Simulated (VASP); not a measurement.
## A VASP 6.6.1 single-point calculation on YP

INCAR

```
ISMEAR = 0
SIGMA = 0.1
NSW = 0
EDIFF = 1E-7
ISIF = 2
LASPH = .TRUE.
ENCUT = 520
NBANDS = 15
IBRION = -1
NELM = 120
PREC = Accurate
LCHARG = .FALSE.
LWAVE = .FALSE.
LREAL = .FALSE.
GGA = PE
```

KPOINTS

```
KPOINTS created by Atomic Simulation Environment
0
Gamma
8 8 8
0 0 0
```

POSCAR

```
Y  P
 1.0000000000000000
     0.1706838801000000    3.1935575206000002    3.1935575206000002
     3.1935575206000002    0.1706838801000000    3.1935575206000002
     3.1935575206000002    3.1935575206000002    0.1706838801000000
 Y   P
   1   1
Cartesian
  0.0334666604348034  0.0334666604348034  0.0334666604348034
  1.6059830698901960  1.6059830698901960  1.6059830698901965
```

The recommended PBE PAW datasets give the neutral cell 16 valence electrons.

Command

```
mpirun -np 1 vasp_std
```

OSZICAR

```
N       E                     dE             d eps       ncg     rms          rms(c)
DAV:   1     0.492843068822E+02    0.49284E+02   -0.73634E+03  1950   0.968E+02
DAV:   2    -0.122645145258E+02   -0.61549E+02   -0.56284E+02  2515   0.189E+02
DAV:   3    -0.155566807425E+02   -0.32922E+01   -0.32564E+01  2941   0.326E+01
DAV:   4    -0.156933539027E+02   -0.13667E+00   -0.13661E+00  2657   0.667E+00
DAV:   5    -0.156950840845E+02   -0.17302E-02   -0.17301E-02  2887   0.722E-01    0.263E+01
DAV:   6    -0.140392979200E+02    0.16558E+01   -0.27262E+00  2181   0.844E+00    0.199E+01
DAV:   7    -0.140093596699E+02    0.29938E-01   -0.76470E-01  2893   0.461E+00    0.812E+00
DAV:   8    -0.140065792495E+02    0.27804E-02   -0.15950E-01  2342   0.229E+00    0.369E-01
DAV:   9    -0.140026192972E+02    0.39600E-02   -0.17544E-02  2196   0.786E-01    0.230E-01
DAV:  10    -0.140025600811E+02    0.59216E-04   -0.10718E-03  2622   0.259E-01    0.209E-01
DAV:  11    -0.140026402008E+02   -0.80120E-04   -0.29566E-04  2452   0.122E-01    0.840E-02
DAV:  12    -0.140026452838E+02   -0.50830E-05   -0.21597E-05  2622   0.358E-02    0.290E-02
DAV:  13    -0.140026533485E+02   -0.80647E-05   -0.11502E-05  2188   0.208E-02    0.394E-03
DAV:  14    -0.140026538061E+02   -0.45766E-06   -0.10548E-06  3012   0.585E-03    0.305E-03
DAV:  15    -0.140026537686E+02    0.37461E-07   -0.15961E-07  2678   0.287E-03
   1 F= -.14002654E+02 E0= -.14002654E+02  d E =-.892482E-15
```

Standard output (part)

```
POSCAR found type information on POSCAR Y P
 POSCAR found :  2 types and       2 ions
 LDA part: xc-table for (Slater+PW92), standard interpolation
 POSCAR, INCAR and KPOINTS ok, starting setup
 WAVECAR not read
 entering main loop
```

From OUTCAR

```
k-points           NKPTS =     65   k-points in BZ     NKDIM =     65   number of bands    NBANDS=     15

   NELECT =      16.0000    total number of electrons

   dimension x,y,z NGX =    36 NGY =   36 NGZ =   36
   dimension x,y,z NGXF=    72 NGYF=   72 NGZF=   72

  energy-cutoff  :      520.00
  volume of cell :       59.92
      direct lattice vectors                 reciprocal lattice vectors
     0.170683880  3.193557521  3.193557521    -0.169710636  0.161100413  0.161100413
     3.193557521  0.170683880  3.193557521     0.161100413 -0.169710636  0.161100413
     3.193557521  3.193557521  0.170683880     0.161100413  0.161100413 -0.169710636

 k-points in reciprocal lattice and weights: KPOINTS created by Atomic Simulation Env
   0.00000000  0.00000000  0.00000000       0.002
   0.12500000  0.00000000  0.00000000       0.012
   0.25000000  0.00000000  0.00000000       0.012
   0.37500000  0.00000000 -0.00000000       0.012
   0.50000000  0.00000000  0.00000000       0.006
   0.12500000  0.12500000  0.00000000       0.012
   0.25000000  0.12500000  0.00000000       0.023
   0.37500000  0.12500000  0.00000000       0.023
   ...

 E-fermi :   2.3084

 k-point     1 :       0.0000    0.0000    0.0000
  band No.  band energies     occupation
      1     -39.8373      2.00000
      2     -19.8202      2.00000
      3     -19.8198      2.00000
      4     -19.8198      2.00000
      5      -6.9888      2.00000
      6       0.5404      2.00000
      7       0.9547      2.00000
      8       0.9547      2.00000
      9       4.6817      0.00000
     10       5.0970      0.00000
     11       5.0970      0.00000
     12       8.5453      0.00000
     13       8.5453      0.00000
     14       9.0386      0.00000
     15       9.8706      0.00000

 k-point     2 :       0.1250    0.0000    0.0000
  band No.  band energies     occupation
      1     -39.8364      2.00000
      2     -19.8377      2.00000
      3     -19.8228      2.00000
      4     -19.8215      2.00000
      5      -6.8879      2.00000
      6       0.5399      2.00000
      7       0.7562      2.00000
      8       0.9985      2.00000
      9       4.9362      0.00000
     10       5.0304      0.00000
     11       5.2442      0.00000
     12       8.1793      0.00000
     13       8.7942      0.00000
     14       9.1096      0.00000
     15       9.9599      0.00000

 k-point     3 :       0.2500    0.0000    0.0000
  band No.  band energies     occupation
      1     -39.8343      2.00000
      2     -19.8797      2.00000
      3     -19.8301      2.00000
      4     -19.8254      2.00000
      5      -6.6415      2.00000
      6       0.2132      2.00000
      7       0.8300      2.00000
      8       1.0819      2.00000
      9       4.7763      0.00000
     10       5.0681      0.00000
     11       6.0157      0.00000
     12       7.6079      0.00000
     13       8.6443      0.00000
     14       8.8593      0.00000
     15       9.1064      0.00000

 ...

  Total        0.6812881      0.6812881      0.6812881     -0.3257348     -0.3257348     -0.3257348
  in kB       18.2155921     18.2155921     18.2155921     -8.7091670     -8.7091670     -8.7091670
  external PRESSURE =      18.2155921 kB  Pullay stress =       0.0000000 kB

 POSITION                                       TOTAL-FORCE (eV/Angst)
 -----------------------------------------------------------------------------------
      0.03347      0.03347      0.03347         0.007060      0.007060      0.007060
      1.60598      1.60598      1.60598        -0.007060     -0.007060     -0.007060
 -----------------------------------------------------------------------------------
    total drift:                                0.000015      0.000015      0.000015

  FREE ENERGIE OF THE ION-ELECTRON SYSTEM (eV)
  ---------------------------------------------------
  free  energy   TOTEN  =       -14.0026537686 eV

  energy  without entropy=      -14.0026537686  energy(sigma->0) =      -14.00265377
```

It converged. Results: gap between bands v and c on the k mesh 1.49 eV; least direct gap on the k mesh 1.49 eV; pressure 1.8 GPa. Band v is the last that the valence electrons fill when counted band by band, and c is the next.

On sound settings PBE gives a gap of 1.49 eV on its mesh and a pressure of 1.8 GPa for the intended cell.

The run took about 77 s on one core of a shared host (Intel Xeon Platinum 8488C) and held 0.23 GiB at most.
